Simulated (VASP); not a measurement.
# TiCl2 (Fm-3m) in VASP: single point with PBE+U

Aim: the single point of TiCl2 with PBE+U.

Everything below comes from runs of VASP 6.6.1. Logs are shortened: lines on timing, memory, paths and dates and some standing lists are left out, and cuts for length are marked.

### Step 1. The cell of the first run

The structure is cubic, space group Fm-3m (No. 225). Conventional cell: a = 5.983 Å, b = 5.983 Å, c = 5.983 Å, α = 90.00°, β = 90.00°, γ = 90.00°. Ti (site symmetry m-3m) has 8 Cl at 2.59 Å within 3.4 Å. Within 3.4 Å of Cl (site symmetry -43m) lie 4 Ti at 2.59 Å and 6 Cl at 2.99 Å.

### Step 2. Single point, PBE+U, collinear spin

INCAR

```
ALGO     = Normal         # electronic algorithm
EDIFF    = 1E-6           # SCF threshold, eV
ENCUT    = 500            # plane-wave cutoff, eV
GGA      = PE             # functional
GGA_COMPAT= False        
ISIF     = 2              # what is computed and relaxed
ISMEAR   = 0              # smearing method
ISPIN    = 2              # spin polarisation
LASPH    = True           # aspherical terms in the spheres
LCHARG   = True           # write CHGCAR
LDAU     = True           # DFT+U
LDAUJ    = 0 0          
LDAUL    = 2 -1           # shell
LDAUPRINT= 1            
LDAUTYPE = 2            
LDAUU    = 4 0            # U, eV
LELF     = True           # ELF
LMAXMIX  = 4              # l up to which the mixer works
LORBIT   = 11             # projections on sites
LREAL    = False          # projectors in reciprocal space
LVHAR    = True         
LWAVE    = False          # write WAVECAR
MAGMOM   = 1 0 0          # initial moments
NBANDS   = 24             # bands
NELM     = 200            # most SCF steps
PREC     = Accurate       # precision mode
SIGMA    = 0.02           # smearing width, eV
```

KPOINTS

```
k-points
0
Gamma
  6 6 6
```

POSCAR

```
TiCl2
1.0
    0.0000000000      2.9914215892      2.9914215892
    2.9914215892      0.0000000000      2.9914215892
    2.9914215892      2.9914215892      0.0000000000
Ti Cl
1 2
Direct
    0.0000000000      0.0000000000      0.0000000000
    0.2500000000      0.2500000000      0.2500000000
    0.7500000000      0.7500000000      0.7500000000
```

Potentials or basis: VASP PAW PBE potentials, release 64 (Ti_sv, Cl).

Started as:

```console
$ cat potpaw_PBE.64/Ti_sv/POTCAR potpaw_PBE.64/Cl/POTCAR > POTCAR
$ mpirun -np 1 vasp_std > vasp.out
```

OUTCAR:

```text
EDIFF = 1E-6
   ENCUT = 500
   GGA = PE
   ISIF = 2
   ISMEAR = 0
   ISPIN = 2
   LASPH = True
   LORBIT = 11
   LREAL = False
   NELM = 200
   PREC = Accurate

 ion  position               nearest neighbor table
   1  0.000  0.000  0.000-   3 2.59   3 2.59   3 2.59   2 2.59   3 2.59   2 2.59   2 2.59   2 2.59

   2  0.250  0.250  0.250-   1 2.59   1 2.59   1 2.59   1 2.59
   3  0.750  0.750  0.750-   1 2.59   1 2.59   1 2.59   1 2.59

  LATTYP: Found a face centered cubic cell.
 ALAT       =     5.9828431784

  Lattice vectors:

 A1 = (   0.0000000000,   2.9914215892,   2.9914215892)
 A2 = (   2.9914215892,   0.0000000000,   2.9914215892)
 A3 = (   2.9914215892,   2.9914215892,   0.0000000000)

Analysis of symmetry for initial positions (statically):
=====================================================================
 Subroutine PRICEL returns:
 Original cell was already a primitive cell.

 Routine SETGRP: Setting up the symmetry group for a
 face centered cubic supercell.

 Subroutine GETGRP returns: Found 48 space group operations
 (whereof 48 operations were pure point group operations)
 out of a pool of 48 trial point group operations.

The static configuration has the point symmetry O_h .

Analysis of symmetry for dynamics (positions and initial velocities):
=====================================================================
 Subroutine PRICEL returns:
 Original cell was already a primitive cell.

 Routine SETGRP: Setting up the symmetry group for a
 face centered cubic supercell.

 Subroutine GETGRP returns: Found 48 space group operations
 (whereof 48 operations were pure point group operations)
 out of a pool of 48 trial point group operations.

The dynamic configuration has the point symmetry O_h .

Analysis of structural, dynamic, and magnetic symmetry:
=====================================================================
 Subroutine PRICEL returns:
 Original cell was already a primitive cell.

 Routine SETGRP: Setting up the symmetry group for a
 face centered cubic supercell.

 Subroutine GETGRP returns: Found 48 space group operations
 (whereof 48 operations were pure point group operations)
 out of a pool of 48 trial point group operations.

The overall configuration has the point symmetry O_h .

 Subroutine INISYM returns: Found 48 space group operations
 (whereof 48 operations are pure point group operations),
 and found     1 'primitive' translations

----------------------------------------------------------------------------------------

                                     Primitive cell

  volume of cell :      53.5381

  direct lattice vectors                    reciprocal lattice vectors
     0.000000000  2.991421589  2.991421589    -0.167144612  0.167144612  0.167144612
     2.991421589  0.000000000  2.991421589     0.167144612 -0.167144612  0.167144612
     2.991421589  2.991421589  0.000000000     0.167144612  0.167144612 -0.167144612

  length of vectors
     4.230508982  4.230508982  4.230508982     0.289502960  0.289502960  0.289502960

  position of ions in fractional coordinates (direct lattice)
     0.000000000  0.000000000  0.000000000
     0.250000000  0.250000000  0.250000000
     0.750000000  0.750000000  0.750000000

  ion indices of the primitive-cell ions
   primitive index   ion index
                 1           1
                 2           2
                 3           3

----------------------------------------------------------------------------------------

[... 70 lines left out ...]
   PSTRESS=    0.0 pullay stress
   NELECT =      26.0000    total number of electrons
   NUPDOWN=      -1.0000    fix difference up-down
   EMIN   =  10.00;   EMAX   =-10.00  energy-range for DOS
   EFERMI =   0.00;   METHOD = LEGACY
   ISMEAR =     0;   SIGMA  =   0.02  broadening in eV -4-tet -1-fermi 0-gaus
   EFERMI_NEDOS =   21; number of points for ismear=-14 and -15
   IALGO  =     38    algorithm
   IMIX   =      4    mixing-type and parameters
     AMIX     =   0.40;   BMIX     =  1.00
     AMIX_MAG =   1.60;   BMIX_MAG =  1.00
  volume/ion in A,a.u.               =      17.85       120.43
  Fermi-wavevector in a.u.,A,eV,Ry     =   1.286802  2.431703 22.529328  1.655859
  Thomas-Fermi vector in A             =   2.418854
   LORBIT       =     11    0 simple, 1 ext, 2 COOP (PROOUT), +10 PAW based schemes
 LDA+U is selected, type is set to LDAUTYPE =  2
   angular momentum for each species LDAUL =     2   -1
   U (eV)           for each species LDAUU =   4.0  0.0
   J (eV)           for each species LDAUJ =   0.0  0.0
   GGA     = PE    functional components
   LHFCALC =     F    Hartree Fock is set to
   AEXX    =    0.0000 exact exchange contribution
   IVDW    =     0    specifies the selected vdW correction
   LEPSILON=     F    determine dielectric tensor
   LRPA    =     F    only Hartree local field effects (RPA)
 spin polarized calculation
 Gauss-broadening in eV      SIGMA  =   0.02
  energy-cutoff  :      500.00
  volume of cell :       53.54
 maximum number of plane-waves:      1380
   NGX = 15   NGY = 15   NGZ = 15

atom =   1  type =  1  l = 2

 onsite density matrix

spin component  1

  0.0692  0.0000  0.0000  0.0000 -0.0000
  0.0000  0.0692  0.0000  0.0000 -0.0000
  0.0000  0.0000  0.8127 -0.0000 -0.0000
  0.0000  0.0000 -0.0000  0.0692 -0.0000
 -0.0000 -0.0000 -0.0000 -0.0000  0.8127

spin component  2

  0.0528  0.0000  0.0000  0.0000 -0.0000
  0.0000  0.0528  0.0000  0.0000 -0.0000
  0.0000  0.0000  0.0082  0.0000 -0.0000
  0.0000  0.0000  0.0000  0.0528  0.0000
 -0.0000 -0.0000 -0.0000  0.0000  0.0082

 occupancies and eigenvectors

  o =  0.0082  v =  0.0000  0.0000  0.0000  0.0000  0.0000  0.0000  0.0000  0.0792 -0.0000  0.9969      0.0000  0.0000  0.0000  0.0000  0.0000  0.0000  0.0000  0.0000  0.0000  0.0000
  o =  0.0082  v =  0.0000  0.0000  0.0000  0.0000  0.0000  0.0000  0.0000 -0.9969 -0.0000  0.0792      0.0000  0.0000  0.0000  0.0000  0.0000  0.0000  0.0000  0.0000  0.0000  0.0000
  o =  0.0528  v =  0.0000  0.0000  0.0000  0.0000  0.0000  0.0160 -0.9992  0.0000  0.0367  0.0000      0.0000  0.0000  0.0000  0.0000  0.0000  0.0000  0.0000  0.0000  0.0000  0.0000
  o =  0.0528  v =  0.0000  0.0000  0.0000  0.0000  0.0000  0.0281 -0.0362  0.0000 -0.9989 -0.0000      0.0000  0.0000  0.0000  0.0000  0.0000  0.0000  0.0000  0.0000  0.0000  0.0000
  o =  0.0528  v =  0.0000  0.0000  0.0000  0.0000  0.0000  0.9995  0.0170  0.0000  0.0275 -0.0000      0.0000  0.0000  0.0000  0.0000  0.0000  0.0000  0.0000  0.0000  0.0000  0.0000
  o =  0.0692  v =  1.0000  0.0000  0.0000  0.0000  0.0000  0.0000  0.0000  0.0000  0.0000  0.0000      0.0000  0.0000  0.0000  0.0000  0.0000  0.0000  0.0000  0.0000  0.0000  0.0000
  o =  0.0692  v =  0.0000 -0.1663  0.0000  0.9861  0.0000  0.0000  0.0000  0.0000  0.0000  0.0000      0.0000  0.0000  0.0000  0.0000  0.0000  0.0000  0.0000  0.0000  0.0000  0.0000
  o =  0.0692  v =  0.0000 -0.9861  0.0000 -0.1663 -0.0000  0.0000  0.0000  0.0000  0.0000  0.0000      0.0000  0.0000  0.0000  0.0000  0.0000  0.0000  0.0000  0.0000  0.0000  0.0000
  o =  0.8127  v =  0.0000 -0.0000  0.3709 -0.0000  0.9287  0.0000  0.0000  0.0000  0.0000  0.0000      0.0000  0.0000  0.0000  0.0000  0.0000  0.0000  0.0000  0.0000  0.0000  0.0000
  o =  0.8127  v =  0.0000 -0.0000 -0.9287  0.0000  0.3709  0.0000  0.0000  0.0000  0.0000  0.0000      0.0000  0.0000  0.0000  0.0000  0.0000  0.0000  0.0000  0.0000  0.0000  0.0000

 number of electron      26.0000002 magnetization       1.9999336

 Free energy of the ion-electron system (eV)
  ---------------------------------------------------
  ext. energy  EPLUGINS =         0.00000000
  ---------------------------------------------------
  free energy    TOTEN  =       -13.28161630 eV

  energy without entropy =      -13.28161630  energy(sigma->0) =      -13.28161630

 E-fermi :   6.5042     XC(G=0): -10.2886

 val. band max:        6.4127753547   @ k =  -0.3333   0.1667   0.0000
 cond. band min:       9.0203684921   @ k =   0.5000   0.5000   0.0000
 fundamental gap:      2.6075931374
 Fermi energy:         6.5041735565

 spin component 1

 k-point     1 :       0.0000    0.0000    0.0000
  band No.  band energies     occupation
      1     -50.2274      1.00000
      2     -26.5510      1.00000
      3     -26.5509      1.00000
      4     -26.5508      1.00000
      5     -10.8389      1.00000
      6      -8.1488      1.00000
[... 421 lines left out ...]
     23      18.6011      0.00000
     24      18.8396      0.00000
 Fermi energy:         6.5041735565

 spin component 2

 k-point     1 :       0.0000    0.0000    0.0000
  band No.  band energies     occupation
      1     -48.6548      1.00000
      2     -24.9772      1.00000
      3     -24.9772      1.00000
      4     -24.9772      1.00000
      5     -10.7967      1.00000
      6      -8.1673      1.00000
[... 421 lines left out ...]
     23      18.7820      0.00000
     24      19.6620      0.00000

------------------------ aborting loop because EDIFF is reached ----------------------------------------

  FORCE on cell =-STRESS in cart. coord.  units (eV):
  Direction    XX          YY          ZZ          XY          YZ          ZX
  --------------------------------------------------------------------------------------
  -------------------------------------------------------------------------------------
  Total        5.4707760      5.4707760      5.4707760      0.0000000      0.0000000      0.0000000
  in kB      163.7180832    163.7180832    163.7180832      0.0000000      0.0000000      0.0000000
  external PRESSURE =     163.7180832 kB  Pullay stress =       0.0000000 kB

 VOLUME and BASIS-vectors are now :
 -----------------------------------------------------------------------------
  energy-cutoff  :      500.00
  volume of cell :       53.54
      direct lattice vectors                 reciprocal lattice vectors
     0.000000000  2.991421589  2.991421589    -0.167144612  0.167144612  0.167144612
     2.991421589  0.000000000  2.991421589     0.167144612 -0.167144612  0.167144612
     2.991421589  2.991421589  0.000000000     0.167144612  0.167144612 -0.167144612

 POSITION                                       TOTAL-FORCE (eV/Angst)
 -----------------------------------------------------------------------------------
      0.00000      0.00000      0.00000        -0.000000     -0.000000     -0.000000
      1.49571      1.49571      1.49571         0.000000      0.000000      0.000000
      4.48713      4.48713      4.48713        -0.000000     -0.000000     -0.000000
 -----------------------------------------------------------------------------------
    total drift:                                0.000000     -0.000000      0.000000

  FREE ENERGIE OF THE ION-ELECTRON SYSTEM (eV)
  ---------------------------------------------------
  free  energy   TOTEN  =       -13.2816162978 eV

  energy  without entropy=      -13.2816162978  energy(sigma->0) =      -13.28161630

 total charge

# of ion       s       p       d       tot
------------------------------------------
    1        2.108   6.061   1.989  10.159
    2        1.603   3.624   0.000   5.227
    3        1.603   3.624   0.000   5.227
--------------------------------------------------
tot          5.314  13.309   1.989  20.612

 magnetization (x)

# of ion       s       p       d       tot
------------------------------------------
    1        0.018   0.015   1.648   1.681
    2       -0.001  -0.021   0.000  -0.022
    3       -0.001  -0.021   0.000  -0.022
--------------------------------------------------
tot          0.015  -0.027   1.648   1.637
```

Wall time 38 s (1 thread of Intel Xeon (Emerald Rapids), shared host); peak memory 0.21 GiB.

What came out:

* Free energy: -13.2816 eV
* Pressure: 16.4 GPa
* Band gap on the k mesh: 2.61 eV (least direct gap 2.71 eV)
* Net moment: 2.00 μB per cell
* Site moments: Ti +1.68; Cl -0.02 μB
* Valence electrons inside the program's atomic spheres: Ti 10.16; Cl 5.23

Eigenvalues of the final occupation matrices:
```
    site  spin  trace               eigenvalues
site 1 d     1   1.83  0.07 0.07 0.07 0.81 0.81
site 1 d     2   0.17  0.01 0.01 0.05 0.05 0.05
```

Caveat: the cell stands under pressure.
